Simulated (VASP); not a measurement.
OSZICAR of a VASP run on TlCl:

File OSZICAR:
```
       N       E                     dE             d eps       ncg     rms          rms(c)
DAV:   1     0.492813936845E+03    0.49281E+03   -0.30527E+04  1000   0.108E+03
DAV:   2     0.381304060583E+02   -0.45468E+03   -0.43750E+03  1096   0.245E+02
DAV:   3    -0.239564069179E+02   -0.62087E+02   -0.61048E+02  1016   0.726E+01
DAV:   4    -0.259016868880E+02   -0.19453E+01   -0.19399E+01   992   0.145E+01
DAV:   5    -0.259509268807E+02   -0.49240E-01   -0.49234E-01  1072   0.233E+00    0.596E+00
DAV:   6    -0.239238094103E+02    0.20271E+01   -0.33782E+00   976   0.658E+00    0.388E+00
DAV:   7    -0.237562136188E+02    0.16760E+00   -0.11709E+00  1008   0.325E+00    0.281E+00
DAV:   8    -0.237514780885E+02    0.47355E-02   -0.26400E-01   976   0.232E+00    0.113E+00
DAV:   9    -0.237181116500E+02    0.33366E-01   -0.72877E-02   984   0.997E-01    0.303E-01
DAV:  10    -0.237172173963E+02    0.89425E-03   -0.20831E-02  1032   0.420E-01    0.112E-01
DAV:  11    -0.237171202968E+02    0.97099E-04   -0.13928E-03   984   0.143E-01    0.556E-02
DAV:  12    -0.237172046380E+02   -0.84341E-04   -0.21006E-04  1000   0.483E-02    0.370E-02
DAV:  13    -0.237176159616E+02   -0.41132E-03   -0.19245E-04   832   0.432E-02    0.336E-02
DAV:  14    -0.237180745233E+02   -0.45856E-03   -0.12576E-04   880   0.427E-02    0.117E-02
DAV:  15    -0.237185022417E+02   -0.42772E-03   -0.90489E-05   712   0.264E-02    0.129E-02
DAV:  16    -0.237186060760E+02   -0.10383E-03   -0.59108E-06   640   0.927E-03    0.115E-02
DAV:  17    -0.237187534677E+02   -0.14739E-03   -0.25754E-05   688   0.179E-02    0.402E-03
DAV:  18    -0.237187848963E+02   -0.31429E-04   -0.35685E-06   592   0.676E-03    0.446E-03
DAV:  19    -0.237188215166E+02   -0.36620E-04   -0.30775E-06   560   0.520E-03    0.139E-03
DAV:  20    -0.237188299865E+02   -0.84698E-05   -0.40789E-07   608   0.186E-03
   1 F= -.23718830E+02 E0= -.23718830E+02  d E =-.237188E+02
       N       E                     dE             d eps       ncg     rms          rms(c)
DAV:   1    -0.237224079533E+02   -0.35864E-02   -0.11440E+00   888   0.410E+00    0.276E-01
DAV:   2    -0.237247987456E+02   -0.23908E-02   -0.25493E-02   896   0.776E-01    0.100E-01
DAV:   3    -0.237247622177E+02    0.36528E-04   -0.43373E-04  1056   0.100E-01    0.678E-02
DAV:   4    -0.237247285392E+02    0.33679E-04   -0.14501E-04   832   0.412E-02    0.373E-02
DAV:   5    -0.237247332727E+02   -0.47335E-05   -0.28759E-05   808   0.178E-02
   2 F= -.23724733E+02 E0= -.23724733E+02  d E =-.590329E-02
       N       E                     dE             d eps       ncg     rms          rms(c)
DAV:   1    -0.237195161840E+02    0.52124E-02   -0.10295E+01   864   0.123E+01    0.841E-01
DAV:   2    -0.237410816071E+02   -0.21565E-01   -0.23002E-01   904   0.233E+00    0.308E-01
DAV:   3    -0.237407039027E+02    0.37770E-03   -0.39462E-03  1056   0.302E-01    0.208E-01
DAV:   4    -0.237403606698E+02    0.34323E-03   -0.13444E-03   952   0.126E-01    0.114E-01
DAV:   5    -0.237403839271E+02   -0.23257E-04   -0.25941E-04   800   0.508E-02    0.391E-02
DAV:   6    -0.237403976327E+02   -0.13706E-04   -0.27736E-05   728   0.220E-02    0.217E-02
DAV:   7    -0.237404073063E+02   -0.96737E-05   -0.73331E-06   560   0.132E-02
   3 F= -.23740407E+02 E0= -.23740407E+02  d E =-.215773E-01
       N       E                     dE             d eps       ncg     rms          rms(c)
DAV:   1    -0.236779931906E+02    0.62404E-01   -0.41254E+01   864   0.247E+01    0.179E+00
DAV:   2    -0.237653885814E+02   -0.87395E-01   -0.93370E-01   912   0.468E+00    0.648E-01
DAV:   3    -0.237638282326E+02    0.15603E-02   -0.16320E-02  1048   0.614E-01    0.436E-01
DAV:   4    -0.237623830409E+02    0.14452E-02   -0.55752E-03   976   0.260E-01    0.236E-01
DAV:   5    -0.237624607830E+02   -0.77742E-04   -0.10130E-03   896   0.103E-01    0.882E-02
DAV:   6    -0.237624803587E+02   -0.19576E-04   -0.92310E-05   792   0.401E-02    0.551E-02
DAV:   7    -0.237625198230E+02   -0.39464E-04   -0.36779E-05   712   0.320E-02    0.105E-02
DAV:   8    -0.237625296933E+02   -0.98702E-05   -0.80865E-06   648   0.985E-03
   4 F= -.23762530E+02 E0= -.23762530E+02  d E =-.436997E-01
       N       E                     dE             d eps       ncg     rms          rms(c)
DAV:   1    -0.234070125479E+02    0.35551E+00   -0.16588E+02   864   0.499E+01    0.438E+00
DAV:   2    -0.237726112153E+02   -0.36560E+00   -0.39414E+00   920   0.947E+00    0.155E+00
DAV:   3    -0.237651402167E+02    0.74710E-02   -0.71491E-02  1048   0.130E+00    0.103E+00
DAV:   4    -0.237589610511E+02    0.61792E-02   -0.23888E-02   952   0.581E-01    0.549E-01
DAV:   5    -0.237592105086E+02   -0.24946E-03   -0.38068E-03   952   0.227E-01    0.256E-01
DAV:   6    -0.237592083997E+02    0.21089E-05   -0.36595E-04   800   0.891E-02    0.172E-01
DAV:   7    -0.237593510227E+02   -0.14262E-03   -0.22043E-04   960   0.103E-01    0.305E-02
DAV:   8    -0.237593821164E+02   -0.31094E-04   -0.41886E-05   744   0.252E-02    0.194E-02
DAV:   9    -0.237594138318E+02   -0.31715E-04   -0.55475E-06   576   0.109E-02    0.130E-02
DAV:  10    -0.237594362099E+02   -0.22378E-04   -0.34355E-06   600   0.681E-03    0.616E-03
DAV:  11    -0.237594540305E+02   -0.17821E-04   -0.21710E-06   568   0.543E-03    0.136E-03
DAV:  12    -0.237594673064E+02   -0.13276E-04   -0.19914E-06   584   0.319E-03    0.176E-03
DAV:  13    -0.237594731860E+02   -0.58796E-05   -0.10232E-06   584   0.314E-03
   5 F= -.23759473E+02 E0= -.23759473E+02  d E =-.406432E-01
       N       E                     dE             d eps       ncg     rms          rms(c)
DAV:   1    -0.236567026386E+02    0.10276E+00   -0.54055E+01   864   0.285E+01    0.193E+00
DAV:   2    -0.237743232621E+02   -0.11762E+00   -0.12553E+00   936   0.539E+00    0.731E-01
DAV:   3    -0.237716651499E+02    0.26581E-02   -0.21816E-02  1056   0.741E-01    0.502E-01
DAV:   4    -0.237696703867E+02    0.19948E-02   -0.80470E-03   976   0.348E-01    0.264E-01
DAV:   5    -0.237697700918E+02   -0.99705E-04   -0.14514E-03   960   0.137E-01    0.105E-01
DAV:   6    -0.237697895438E+02   -0.19452E-04   -0.17424E-04   832   0.576E-02    0.612E-02
DAV:   7    -0.237698101152E+02   -0.20571E-04   -0.54265E-05   840   0.435E-02    0.127E-02
DAV:   8    -0.237698146783E+02   -0.45631E-05   -0.15734E-05   616   0.150E-02
   6 F= -.23769815E+02 E0= -.23769815E+02  d E =-.509847E-01
       N       E                     dE             d eps       ncg     rms          rms(c)
DAV:   1    -0.237693103539E+02    0.49976E-03   -0.28064E-01   864   0.204E+00    0.143E-01
DAV:   2    -0.237698952374E+02   -0.58488E-03   -0.62766E-03   928   0.386E-01    0.472E-02
DAV:   3    -0.237698884692E+02    0.67682E-05   -0.11200E-04  1048   0.519E-02    0.323E-02
DAV:   4    -0.237698830058E+02    0.54634E-05   -0.41627E-05   792   0.245E-02
   7 F= -.23769883E+02 E0= -.23769883E+02  d E =-.510530E-01
       N       E                     dE             d eps       ncg     rms          rms(c)
DAV:   1    -0.237674317014E+02    0.24568E-02   -0.24378E+00   872   0.583E+00    0.421E-01
DAV:   2    -0.237725753062E+02   -0.51436E-02   -0.58088E-02   944   0.112E+00    0.170E-01
DAV:   3    -0.237724035417E+02    0.17176E-03   -0.12318E-03  1032   0.172E-01    0.119E-01
DAV:   4    -0.237722694943E+02    0.13405E-03   -0.22074E-04   824   0.675E-02    0.789E-02
DAV:   5    -0.237722081755E+02    0.61319E-04   -0.17587E-04   856   0.692E-02    0.341E-02
DAV:   6    -0.237722058207E+02    0.23549E-05   -0.55703E-05   856   0.357E-02
   8 F= -.23772206E+02 E0= -.23772206E+02  d E =-.232281E-02
       N       E                     dE             d eps       ncg     rms          rms(c)
DAV:   1    -0.237700190661E+02    0.21891E-02   -0.13389E+00   872   0.433E+00    0.316E-01
DAV:   2    -0.237728562706E+02   -0.28372E-02   -0.32191E-02   960   0.830E-01    0.123E-01
DAV:   3    -0.237727562979E+02    0.99973E-04   -0.67342E-04  1016   0.125E-01    0.867E-02
DAV:   4    -0.237726772545E+02    0.79043E-04   -0.12928E-04   848   0.493E-02    0.569E-02
DAV:   5    -0.237726430027E+02    0.34252E-04   -0.97812E-05   824   0.486E-02    0.237E-02
DAV:   6    -0.237726435943E+02   -0.59162E-06   -0.31421E-05   824   0.253E-02
   9 F= -.23772644E+02 E0= -.23772644E+02  d E =-.276059E-02
       N       E                     dE             d eps       ncg     rms          rms(c)
DAV:   1    -0.237719447295E+02    0.69827E-03   -0.85170E-01   888   0.337E+00    0.158E-01
DAV:   2    -0.237731952835E+02   -0.12506E-02   -0.13283E-02   976   0.602E-01    0.724E-02
DAV:   3    -0.237731906980E+02    0.45855E-05   -0.22028E-04   968   0.738E-02    0.514E-02
DAV:   4    -0.237731806540E+02    0.10044E-04   -0.27559E-05   792   0.207E-02    0.361E-02
DAV:   5    -0.237731805602E+02    0.93745E-07   -0.95681E-06   528   0.116E-02
  10 F= -.23773181E+02 E0= -.23773181E+02  d E =-.536966E-03
```

Task: Which electronic solver shows in the log?

Result: It is blocked Davidson (ALGO = Normal, or the opening steps of other solvers). The INCAR had ALGO = Normal.

Task: Can the final energy be trusted as converged?

Result: The calculation finished and met its thresholds. It stopped with EDIFF = 1E-5, NELM = 100, NSW = 50 and EDIFFG = -0.03 after 10 ionic steps (PBE GGA, plane waves, VASP's PBE PAW potentials (set 64)).

The cell is a thin slab with vacuum, built from TlCl (CsCl type): (110) face.
